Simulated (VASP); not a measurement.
Method: PBE GGA, VASP's PBE PAW potentials (set 64) (plane waves; VASP).

Input for VASP

INCAR:
```
ALGO = Normal
DIPOL = 0.5 0.5 0.5
EDIFF = 1E-6
ENCUT = 450
GGA = PE
IDIPOL = 3
ISMEAR = 0
LASPH = T
LCHARG = F
LDIPOL = T
LORBIT = 11
LREAL = F
LVHAR = T
LWAVE = F
NELM = 100
NELMIN = 4
PREC = Normal
SIGMA = 0.05
SYSTEM = LiH(110) slab
```

### POSCAR
```
LiH(110) slab
1
    2.8272744988     0.0000000000     0.0000000000
    0.0000000000     3.9983694796     0.0000000000
    0.0000000000     0.0000000000    26.0089848079
Li H
8 8
Direct
  0.0000000000   0.0000000000   0.3146101391
  0.5000000000   0.5000000000   0.3599218730
  0.0000000000   0.0000000000   0.4193999545
  0.5000000000   0.5000000000   0.4721902829
  0.0000000000   0.0000000000   0.5278097171
  0.5000000000   0.5000000000   0.5806000455
  0.0000000000   0.0000000000   0.6400781270
  0.5000000000   0.5000000000   0.6853898609
  0.5000000000   0.0000000000   0.3621824930
  0.0000000000   0.5000000000   0.3103009918
  0.5000000000   0.0000000000   0.4724486499
  0.0000000000   0.5000000000   0.4186207136
  0.5000000000   0.0000000000   0.5813792864
  0.0000000000   0.5000000000   0.5275513501
  0.5000000000   0.0000000000   0.6896990082
  0.0000000000   0.5000000000   0.6378175070
```

File KPOINTS:
```
Automatic mesh
0
Gamma
7 5 1
0 0 0
```

POTCAR, in this order: Li_sv H (PBE.64 set). Program: vasp_std. Read from the step before: WAVECAR.

The resulting files:

### OSZICAR
```
       N       E                     dE             d eps       ncg     rms          rms(c)
DAV:   1    -0.480175374109E+02   -0.48018E+02   -0.98487E-06   654   0.274E-02    0.278E-03
DAV:   2    -0.480175365442E+02    0.86676E-06   -0.57638E-06   670   0.129E-02    0.217E-03
DAV:   3    -0.480175354203E+02    0.11239E-05   -0.95620E-07   653   0.949E-03    0.596E-04
DAV:   4    -0.480175353376E+02    0.82686E-07   -0.71878E-07   623   0.518E-03
   1 F= -.48017535E+02 E0= -.48017535E+02  d E =-.971180E-26
```

### OUTCAR
```
------------------------ aborting loop because EDIFF is reached ----------------------------------------
  FORCE on cell =-STRESS in cart. coord.  units (eV):
  Direction    XX          YY          ZZ          XY          YZ          ZX
  --------------------------------------------------------------------------------------
  Total        0.9285543     -3.4355695     -1.2589013      0.0000000      0.0000000      0.0000000
  in kB        5.0599193    -18.7212576     -6.8600606      0.0000000      0.0000000      0.0000000
  external PRESSURE =      -6.8404663 kB  Pullay stress =       0.0000000 kB
  volume of cell :      294.02
      direct lattice vectors                 reciprocal lattice vectors
     2.827274499  0.000000000  0.000000000     0.353697528  0.000000000  0.000000000
     0.000000000  3.998369480  0.000000000     0.000000000  0.250101949  0.000000000
     0.000000000  0.000000000 26.008984808     0.000000000  0.000000000  0.038448252
 POSITION                                       TOTAL-FORCE (eV/Angst)
 -----------------------------------------------------------------------------------
      0.00000      0.00000      8.18269         0.000000      0.000000      0.006368
      1.41364      1.99918      9.36120         0.000000      0.000000      0.012366
      0.00000      0.00000     10.90817         0.000000      0.000000      0.003824
      1.41364      1.99918     12.28119         0.000000      0.000000     -0.024039
      0.00000      0.00000     13.72779         0.000000      0.000000      0.024039
      1.41364      1.99918     15.10082         0.000000      0.000000     -0.003824
      0.00000      0.00000     16.64778         0.000000      0.000000     -0.012366
      1.41364      1.99918     17.82629         0.000000      0.000000     -0.006368
      1.41364      0.00000      9.42000         0.000000      0.000000     -0.001291
      0.00000      1.99918      8.07061         0.000000      0.000000      0.003788
      1.41364      0.00000     12.28791         0.000000      0.000000      0.002412
      0.00000      1.99918     10.88790         0.000000      0.000000     -0.012590
      1.41364      0.00000     15.12109         0.000000      0.000000      0.012590
      0.00000      1.99918     13.72108         0.000000      0.000000     -0.002412
      1.41364      0.00000     17.93837         0.000000      0.000000     -0.003788
      0.00000      1.99918     16.58899         0.000000      0.000000      0.001291
 -----------------------------------------------------------------------------------
    total drift:                                0.000000      0.000000      0.000000
  FREE ENERGIE OF THE ION-ELECTRON SYSTEM (eV)
  ---------------------------------------------------
  free  energy   TOTEN  =       -48.0175353376 eV

  energy  without entropy=      -48.0175353376  energy(sigma->0) =      -48.01753534

 total charge

# of ion       s       p       d       tot
------------------------------------------
    1        2.020   0.053   0.000   2.073
    2        2.021   0.062   0.000   2.083
    3        2.020   0.057   0.000   2.077
    4        2.020   0.058   0.000   2.079
    5        2.020   0.058   0.000   2.079
    6        2.020   0.057   0.000   2.077
    7        2.021   0.062   0.000   2.083
    8        2.020   0.053   0.000   2.073
    9        0.554   0.002   0.000   0.556
   10        0.532   0.001   0.000   0.533
   11        0.548   0.002   0.000   0.549
   12        0.543   0.002   0.000   0.544
   13        0.543   0.002   0.000   0.544
   14        0.548   0.002   0.000   0.549
   15        0.532   0.001   0.000   0.533
   16        0.554   0.002   0.000   0.556
--------------------------------------------------
tot         20.513   0.474   0.000  20.988
```
(Selected blocks of OUTCAR.)

At this cut-off the stress carries a Pulay error, which pulls relaxed volumes low.

The cell is a thin slab with vacuum, built from LiH (rock salt): (110) face.
